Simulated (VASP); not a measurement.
# SrZr2O3 (P6/mmm) in VASP: further runs

The runs below take SrZr2O3 through equation of state, with PBE.

All numbers are computed with VASP 6.6.1; they aren't measurements. Logs are shortened: lines on timing, memory, paths and dates and some standing lists are left out, and cuts for length are marked.

### Step 1. Starting point

It takes space group P6/mmm (No. 191, hexagonal). The conventional cell has a = 5.482 Å, b = 5.482 Å, c = 3.264 Å, α = 90.00°, β = 90.00°, γ = 120.00°. Sr (site symmetry 6/mmm) is surrounded by 6 O at 2.74 Å. Zr (site symmetry -6m2) is surrounded by 6 O at 2.27 Å. Around O (site symmetry mmm) lie 4 Zr at 2.27 Å.

The cell was built by a generator and needn't be a form met in nature.

### Step 2. Equation of state, PBE, 14.16 Å³/atom

INCAR

```
ALGO     = Normal         # electronic algorithm
EDIFF    = 1E-6           # SCF threshold, eV
EDIFFG   = -0.02          # ionic threshold
ENCUT    = 520            # plane-wave cutoff, eV
GGA      = PE             # functional
IBRION   = 2              # ionic algorithm
ISIF     = 4              # what is computed and relaxed
ISMEAR   = 0              # smearing method
KPAR     = 2            
LASPH    = True           # aspherical terms in the spheres
LCHARG   = False          # write CHGCAR
LREAL    = False          # projectors in reciprocal space
LWAVE    = False          # write WAVECAR
NELM     = 100            # most SCF steps
NSW      = 30             # ionic steps
PREC     = Accurate       # precision mode
SIGMA    = 0.1            # smearing width, eV
```

KPOINTS

```
k-points
0
Gamma
  6 6 10
```

POSCAR

```
SrZr2O3
1.0
    5.4820590000      0.0000000000      0.0000000000
   -2.7410290000      4.7476020000      0.0000000000
    0.0000000000      0.0000000000      3.2643800000
Sr Zr O
1 2 3
Direct
    0.0000000000      0.0000000000      0.0000000000
    0.3333330000      0.6666670000      0.5000000000
    0.6666670000      0.3333330000      0.5000000000
    0.5000000000      0.0000000000      0.0000000000
    0.0000000000      0.5000000000      0.0000000000
    0.5000000000      0.5000000000      0.0000000000
```

Potentials or basis: VASP PAW PBE potentials, release 64 (Sr_sv, Zr_sv, O).

Run with:

```sh
$ cat potpaw_PBE.64/Sr_sv/POTCAR potpaw_PBE.64/Zr_sv/POTCAR potpaw_PBE.64/O/POTCAR > POTCAR
$ mpirun -np 2 vasp_std > vasp.out
```

OUTCAR:

```text
EDIFF = 1E-6
   EDIFFG = -0.02
   ENCUT = 520
   GGA = PE
   IBRION = 2
   ISIF = 4
   ISMEAR = 0
   LASPH = True
   LREAL = False
   NELM = 100
   NSW = 30
   PREC = Accurate

 ion  position               nearest neighbor table
   1  0.000  0.000  0.000-   5 2.74   5 2.74   6 2.74   6 2.74   4 2.74   4 2.74   3 3.56   3 3.56
                             2 3.56   2 3.56   2 3.56   3 3.56   2 3.56   3 3.56   2 3.56   3 3.56
   2  0.333  0.667  0.500-   4 2.27   4 2.27   5 2.27   5 2.27   6 2.27   6 2.27   3 3.17   3 3.17
                             3 3.17   1 3.56   1 3.56   1 3.56   1 3.56   1 3.56   1 3.56
   3  0.667  0.333  0.500-   4 2.27   4 2.27   5 2.27   5 2.27   6 2.27   6 2.27   2 3.17   2 3.17
                             2 3.17   1 3.56   1 3.56   1 3.56   1 3.56   1 3.56   1 3.56
   4  0.500  0.000  0.000-   2 2.27   3 2.27   2 2.27   3 2.27   1 2.74   1 2.74
   5  0.000  0.500  0.000-   2 2.27   3 2.27   2 2.27   3 2.27   1 2.74   1 2.74
   6  0.500  0.500  0.000-   2 2.27   3 2.27   2 2.27   3 2.27   1 2.74   1 2.74

  LATTYP: Found a hexagonal cell.
 ALAT       =     5.4820590000
 C/A-ratio  =     0.5954660466

  Lattice vectors:

 A1 = (   5.4820590000,   0.0000000000,   0.0000000000)
 A2 = (  -2.7410290000,   4.7476020000,   0.0000000000)
 A3 = (   0.0000000000,   0.0000000000,   3.2643800000)

Analysis of symmetry for initial positions (statically):
=====================================================================
 Subroutine PRICEL returns:
 Original cell was already a primitive cell.

 Routine SETGRP: Setting up the symmetry group for a
 hexagonal supercell.

 Subroutine GETGRP returns: Found 24 space group operations
 (whereof 24 operations were pure point group operations)
 out of a pool of 24 trial point group operations.

The static configuration has the point symmetry D_6h.

Analysis of symmetry for dynamics (positions and initial velocities):
=====================================================================
 Subroutine PRICEL returns:
 Original cell was already a primitive cell.

 Routine SETGRP: Setting up the symmetry group for a
 hexagonal supercell.

 Subroutine GETGRP returns: Found 24 space group operations
 (whereof 24 operations were pure point group operations)
 out of a pool of 24 trial point group operations.

The dynamic configuration has the point symmetry D_6h.

 Subroutine INISYM returns: Found 24 space group operations
 (whereof 24 operations are pure point group operations),
 and found     1 'primitive' translations

----------------------------------------------------------------------------------------

                                     Primitive cell

  volume of cell :      84.9608

  direct lattice vectors                    reciprocal lattice vectors
     5.482059000  0.000000000  0.000000000     0.182413214  0.105316307  0.000000000
    -2.741029000  4.747602000  0.000000000     0.000000000  0.210632652  0.000000000
     0.000000000  0.000000000  3.264380000     0.000000000  0.000000000  0.306336885

  length of vectors
     5.482059000  5.482058439  3.264380000     0.210632630  0.210632652  0.306336885

  position of ions in fractional coordinates (direct lattice)
     0.000000000  0.000000000  0.000000000
     0.333333000  0.666667000  0.500000000
     0.666667000  0.333333000  0.500000000
     0.500000000  0.000000000  0.000000000
     0.000000000  0.500000000  0.000000000
     0.500000000  0.500000000  0.000000000

  ion indices of the primitive-cell ions
   primitive index   ion index
                 1           1
                 2           2
                 3           3
                 4           4
                 5           5
                 6           6

----------------------------------------------------------------------------------------

 KPOINTS: k-points

Automatic generation of k-mesh.
 Grid dimensions read from file:
 generate k-points for:    6    6   10

 Generating k-lattice:

  Cartesian coordinates                     Fractional coordinates (reciprocal lattice)
     0.030402202  0.017552718  0.000000000     0.166666667  0.000000000  0.000000000
     0.000000000  0.035105442  0.000000000     0.000000000  0.166666667  0.000000000
     0.000000000  0.000000000  0.030633688     0.000000000  0.000000000  0.100000000

  Length of vectors
     0.035105438  0.035105442  0.030633688

  Shift w.r.t. Gamma in fractional coordinates (k-lattice)
     0.000000000  0.000000000  0.000000000

 Subroutine IBZKPT returns following result:
 ===========================================

 Found     42 irreducible k-points:

 Following reciprocal coordinates:
            Coordinates               Weight
  0.000000  0.000000  0.000000      1.000000
  0.166667 -0.000000  0.000000      6.000000
  0.333333 -0.000000  0.000000      6.000000
  0.500000  0.000000  0.000000      3.000000
  0.166667  0.166667  0.000000      6.000000
  0.333333  0.166667  0.000000     12.000000
[... 16 lines left out ...]
  0.166667 -0.000000  0.300000     12.000000
  0.333333 -0.000000  0.300000     12.000000
 [... further k-points ...]
   k-points           NKPTS =     42   k-points in BZ     NKDIM =     42   number of bands    NBANDS=     31
   number of dos      NEDOS =    301   number of ions     NIONS =      6
   total plane-waves  NPLWV =  42336
   dimension x,y,z NGX =    42 NGY =   42 NGZ =   24
   dimension x,y,z NGXF=    84 NGYF=   84 NGZF=   48
   ions per type =               1   2   3
   NGX,Y,Z   is equivalent  to a cutoff of  12.74, 12.74, 12.22 a.u.
   NGXF,Y,Z  is equivalent  to a cutoff of  25.47, 25.47, 24.45 a.u.
 SYSTEM =  unknown system
   PREC   = accura    normal or accurate (medium, high low for compatibility)
   ISTART =      0    job   : 0-new  1-cont  2-samecut
   ICHARG =      2    charge: 1-file 2-atom 10-const
   ISPIN  =      1    spin polarized calculation?
   LNONCOLLINEAR =      F non collinear calculations
   LSORBIT =      F    spin-orbit coupling
   LASPH  =      T    aspherical Exc in radial PAW
   ENCUT  =  520.0 eV  38.22 Ry    6.18 a.u.  10.19 10.19  6.07*2*pi/ulx,y,z
   NELM   =    100;   NELMIN=  2; NELMDL= -5     # of ELM steps
   EDIFF  = 0.1E-05   stopping-criterion for ELM
   LREAL  =      F    real-space projection
   EDIFFG = -.2E-01   stopping-criterion for IOM
   NSW    =     30    number of steps for IOM
   IBRION =      2    ionic relax: 0-MD 1-quasi-New 2-CG
   NFREE  =      1    steps in history (QN), initial steepest desc. (CG)
   ISIF   =      4    stress and relaxation
   ISYM   =      2    0-nonsym 1-usesym 2-fastsym
   POTIM  = 0.5000    time-step for ionic-motion
   TEBEG  =    0.0;   TEEND  =   0.0 temperature during run
   PSTRESS=    0.0 pullay stress
   NELECT =      52.0000    total number of electrons
   NUPDOWN=      -1.0000    fix difference up-down
   EMIN   =  10.00;   EMAX   =-10.00  energy-range for DOS
   EFERMI =   0.00;   METHOD = LEGACY
   ISMEAR =     0;   SIGMA  =   0.10  broadening in eV -4-tet -1-fermi 0-gaus
   EFERMI_NEDOS =   21; number of points for ismear=-14 and -15
   IALGO  =     38    algorithm
   IMIX   =      4    mixing-type and parameters
     AMIX     =   0.40;   BMIX     =  1.00
     AMIX_MAG =   1.60;   BMIX_MAG =  1.00
  volume/ion in A,a.u.               =      14.16        95.56
  Fermi-wavevector in a.u.,A,eV,Ry     =   1.389962  2.626648 26.286393  1.931995
  Thomas-Fermi vector in A             =   2.513943
   LORBIT       =      0    0 simple, 1 ext, 2 COOP (PROOUT), +10 PAW based schemes
   GGA     = PE    functional components
   LHFCALC =     F    Hartree Fock is set to
   AEXX    =    0.0000 exact exchange contribution
   IVDW    =     0    specifies the selected vdW correction
   LEPSILON=     F    determine dielectric tensor
   LRPA    =     F    only Hartree local field effects (RPA)
 conjugate gradient relaxation of ions
 non-spin polarized calculation
 Gauss-broadening in eV      SIGMA  =   0.10
  energy-cutoff  :      520.00
  volume of cell :       84.96
 maximum number of plane-waves:      2328
 NGX is ok and might be reduce to    42
   NGX = 21   NGY = 21   NGZ = 13

 number of electron      51.9999973 magnetization

 Free energy of the ion-electron system (eV)
  ---------------------------------------------------
  ext. energy  EPLUGINS =         0.00000000
  ---------------------------------------------------
  free energy    TOTEN  =       -48.13384463 eV

  energy without entropy =      -48.11907705  energy(sigma->0) =      -48.12646084

 E-fermi :   8.6698     XC(G=0): -11.4048

 val. band max:        8.6631727834   @ k =   0.3333  -0.0000   0.0000
 cond. band min:       8.6909694416   @ k =   0.0000   0.0000   0.4000
 fundamental gap:      0.0277966581
 Fermi energy:         8.6698138677

 k-point     1 :       0.0000    0.0000    0.0000
  band No.  band energies     occupation
      1     -41.5076      2.00000
      2     -41.4163      2.00000
      3     -26.4190      2.00000
      4     -19.9166      2.00000
      5     -19.9166      2.00000
      6     -19.4051      2.00000
[... 23 lines left out ...]
     30      10.2840      0.00000
     31      10.3337      0.00000

 k-point     2 :       0.1667   -0.0000    0.0000
  band No.  band energies     occupation
      1     -41.5023      2.00000
      2     -41.4217      2.00000
      3     -26.4191      2.00000
      4     -19.9260      2.00000
      5     -19.8892      2.00000
      6     -19.3965      2.00000
[... 23 lines left out ...]
     30      10.4358      0.00000
     31      10.4796      0.00000

 k-point     3 :       0.3333   -0.0000    0.0000
  band No.  band energies     occupation
      1     -41.4884      2.00000
      2     -41.4357      2.00000
      3     -26.4193      2.00000
      4     -19.9440      2.00000
      5     -19.8174      2.00000
      6     -19.4522      2.00000
[... 703 lines left out ...]
     30      11.1235      0.00000
     31      11.3799      0.00000

 k-point    24 :       0.3333   -0.0000    0.3000
  band No.  band energies     occupation
      1     -41.4579      2.00000
      2     -41.4073      2.00000
      3     -26.3352      2.00000
      4     -19.9065      2.00000
      5     -19.8005      2.00000
      6     -19.7403      2.00000
[... 23 lines left out ...]
     30      10.7572      0.00000
     31      11.6776      0.00000

 [... further k-points ...]

------------------------ aborting loop because EDIFF is reached ----------------------------------------

  FORCE on cell =-STRESS in cart. coord.  units (eV):
  Direction    XX          YY          ZZ          XY          YZ          ZX
  --------------------------------------------------------------------------------------
  -------------------------------------------------------------------------------------
  Total       -0.0053786     -0.0053786      0.0019572     -0.0000000     -0.0000000      0.0000000
  in kB       -0.1014295     -0.1014294      0.0369082     -0.0000000     -0.0000000      0.0000000
  external PRESSURE =      -0.0553169 kB  Pullay stress =       0.0000000 kB

 VOLUME and BASIS-vectors are now :
 -----------------------------------------------------------------------------
  energy-cutoff  :      520.00
  volume of cell :       84.96
      direct lattice vectors                 reciprocal lattice vectors
     5.482059000  0.000000000  0.000000000     0.182413214  0.105316307  0.000000000
    -2.741029000  4.747602000  0.000000000     0.000000000  0.210632652  0.000000000
     0.000000000  0.000000000  3.264380000     0.000000000  0.000000000  0.306336885

 POSITION                                       TOTAL-FORCE (eV/Angst)
 -----------------------------------------------------------------------------------
      0.00000      0.00000      0.00000         0.000000      0.000000      0.000000
     -0.00000      3.16507      1.63219         0.000000     -0.000000      0.000000
      2.74103      1.58253      1.63219        -0.000000      0.000000      0.000000
      2.74103      0.00000      0.00000         0.000000      0.000000      0.000000
     -1.37051      2.37380      0.00000         0.000000      0.000000      0.000000
      1.37051      2.37380      0.00000         0.000000      0.000000      0.000000
 -----------------------------------------------------------------------------------
    total drift:                               -0.000000      0.000000      0.000000

  FREE ENERGIE OF THE ION-ELECTRON SYSTEM (eV)
  ---------------------------------------------------
  free  energy   TOTEN  =       -48.1338446318 eV

  energy  without entropy=      -48.1190770547  energy(sigma->0) =      -48.12646084

 reached required accuracy - stopping structural energy minimisation
```

Run time: 51 s. Hardware: 2 MPI ranks of Intel Xeon Platinum 8259CL at 2.50GHz (Skylake/Cascade Lake), shared host; peak memory 0.26 GiB.

What came out:

```yaml
Free_energy: -48.1338 eV
Pressure: 0.0 GPa
Band_gap_on_the_k_mesh: none (metal or under the smearing width)
```

### Step 3. Equation of state, PBE, 13.74 Å³/atom (volume scaled by 0.97)

INCAR is that of step 2.

KPOINTS is that of step 2.

POSCAR: that of step 2 with these lines changed.

```diff
@@ -2,5 +2,5 @@
 1.0
-    5.4820590000      0.0000000000      0.0000000000
-   -2.7410290000      4.7476020000      0.0000000000
-    0.0000000000      0.0000000000      3.2643800000
+    5.4266808805      0.0000000000      0.0000000000
+   -2.7133399453      4.6996431453      0.0000000000
+    0.0000000000      0.0000000000      3.2314042101
 Sr Zr O
```

Potentials or basis: VASP PAW PBE potentials, release 64 (Sr_sv, Zr_sv, O).

Run with:

```sh
$ cat potpaw_PBE.64/Sr_sv/POTCAR potpaw_PBE.64/Zr_sv/POTCAR potpaw_PBE.64/O/POTCAR > POTCAR
$ mpirun -np 2 vasp_std > vasp.out
```

Wall time 66 s (2 MPI ranks of Intel Xeon Platinum 8259CL at 2.50GHz (Skylake/Cascade Lake), shared host); peak memory 0.25 GiB.

Results (log left out):

| Item | Value |
| --- | --- |
| Free energy | -48.0944 eV |
| Pressure | 4.8 GPa |
| Band gap on the k mesh | none (metal or under the smearing width) |

### Step 4. Equation of state, PBE, 14.58 Å³/atom (volume scaled by 1.03)

INCAR is that of step 3.

KPOINTS is that of step 3.

POSCAR: that of step 3 with these lines changed.

```diff
@@ -2,5 +2,5 @@
 1.0
-    5.4266808805      0.0000000000      0.0000000000
-   -2.7133399453      4.6996431453      0.0000000000
-    0.0000000000      0.0000000000      3.2314042101
+    5.5363403421      0.0000000000      0.0000000000
+   -2.7681696661      4.7946110176      0.0000000000
+    0.0000000000      0.0000000000      3.2967026962
 Sr Zr O
```

Run with:

```sh
$ cat potpaw_PBE.64/Sr_sv/POTCAR potpaw_PBE.64/Zr_sv/POTCAR potpaw_PBE.64/O/POTCAR > POTCAR
$ mpirun -np 2 vasp_std > vasp.out
```

Run time: 98 s. Hardware: 2 MPI ranks of Intel Xeon Platinum 8259CL at 2.50GHz (Skylake/Cascade Lake), shared host; peak memory 0.28 GiB.

Results (log left out):

- Free energy: -48.1025 eV
- Pressure: -4.1 GPa
- Band gap on the k mesh: none (metal or under the smearing width)

### Step 5. Equation of state, PBE, 13.31 Å³/atom (volume scaled by 0.94)

INCAR is that of step 4.

KPOINTS is that of step 4.

POSCAR: that of step 4 with these lines changed.

```diff
@@ -2,5 +2,5 @@
 1.0
-    5.5363403421      0.0000000000      0.0000000000
-   -2.7681696661      4.7946110176      0.0000000000
-    0.0000000000      0.0000000000      3.2967026962
+    5.3701488436      0.0000000000      0.0000000000
+   -2.6850739320      4.6506849689      0.0000000000
+    0.0000000000      0.0000000000      3.1977413016
 Sr Zr O
```

Run with:

```sh
$ cat potpaw_PBE.64/Sr_sv/POTCAR potpaw_PBE.64/Zr_sv/POTCAR potpaw_PBE.64/O/POTCAR > POTCAR
$ mpirun -np 2 vasp_std > vasp.out
```

It took 81 s on 2 MPI ranks of Intel Xeon Platinum 8259CL at 2.50GHz (Skylake/Cascade Lake), shared host; peak memory 0.25 GiB.

It converged, with:

| Quantity | Value |
| --- | --- |
| Free energy | -47.9717 eV |
| Pressure | 10.4 GPa |
| Band gap on the k mesh | none (metal or under the smearing width) |

### Step 6. Equation of state, PBE, 15.01 Å³/atom (volume scaled by 1.06)

INCAR is that of step 5.

KPOINTS is that of step 5.

POSCAR: that of step 5 with these lines changed.

```diff
@@ -2,5 +2,5 @@
 1.0
-    5.3701488436      0.0000000000      0.0000000000
-   -2.6850739320      4.6506849689      0.0000000000
-    0.0000000000      0.0000000000      3.1977413016
+    5.5895776497      0.0000000000      0.0000000000
+   -2.7947883150      4.8407158750      0.0000000000
+    0.0000000000      0.0000000000      3.3284037053
 Sr Zr O
```

Potentials or basis: VASP PAW PBE potentials, release 64 (Sr_sv, Zr_sv, O).

Run with:

```sh
$ cat potpaw_PBE.64/Sr_sv/POTCAR potpaw_PBE.64/Zr_sv/POTCAR potpaw_PBE.64/O/POTCAR > POTCAR
$ mpirun -np 2 vasp_std > vasp.out
```

Wall time 94 s (2 MPI ranks of Intel Xeon Platinum 8259CL at 2.50GHz (Skylake/Cascade Lake), shared host); peak memory 0.28 GiB.

The run converged. Its results:

```yaml
Free_energy: -48.0108 eV
Pressure: -7.6 GPa
Band_gap_on_the_k_mesh: none (metal or under the smearing width)
```

### Step 7. Equation of state, PBE, 12.89 Å³/atom (volume scaled by 0.91)

INCAR is that of step 6.

KPOINTS is that of step 6.

POSCAR: that of step 6 with these lines changed.

```diff
@@ -2,5 +2,5 @@
 1.0
-    5.5895776497      0.0000000000      0.0000000000
-   -2.7947883150      4.8407158750      0.0000000000
-    0.0000000000      0.0000000000      3.3284037053
+    5.3124008320      0.0000000000      0.0000000000
+   -2.6561999315      4.6006737277      0.0000000000
+    0.0000000000      0.0000000000      3.1633543214
 Sr Zr O
```

Run with:

```sh
$ cat potpaw_PBE.64/Sr_sv/POTCAR potpaw_PBE.64/Zr_sv/POTCAR potpaw_PBE.64/O/POTCAR > POTCAR
$ mpirun -np 2 vasp_std > vasp.out
```

Run time: 82 s. Hardware: 2 MPI ranks of Intel Xeon Platinum 8259CL at 2.50GHz (Skylake/Cascade Lake), shared host; peak memory 0.24 GiB.

It converged, with:

```
Free energy            : -47.7514 eV
Pressure               : 17.1 GPa
Band gap on the k mesh : none (metal or under the smearing width)
```

### Step 8. Equation of state, PBE, 15.43 Å³/atom (volume scaled by 1.09)

INCAR is that of step 7.

KPOINTS is that of step 7.

POSCAR: that of step 7 with these lines changed.

```diff
@@ -2,5 +2,5 @@
 1.0
-    5.3124008320      0.0000000000      0.0000000000
-   -2.6561999315      4.6006737277      0.0000000000
-    0.0000000000      0.0000000000      3.1633543214
+    5.6418197212      0.0000000000      0.0000000000
+   -2.8209093460      4.8859588326      0.0000000000
+    0.0000000000      0.0000000000      3.3595120850
 Sr Zr O
```

Run with:

```sh
$ cat potpaw_PBE.64/Sr_sv/POTCAR potpaw_PBE.64/Zr_sv/POTCAR potpaw_PBE.64/O/POTCAR > POTCAR
$ mpirun -np 2 vasp_std > vasp.out
```

It took 94 s on 2 MPI ranks of Intel Xeon Platinum 8259CL at 2.50GHz (Skylake/Cascade Lake), shared host; peak memory 0.28 GiB.

Results (log left out):

```yaml
Free_energy: -47.8676 eV
Pressure: -10.6 GPa
Band_gap_on_the_k_mesh: none (metal or under the smearing width)
```
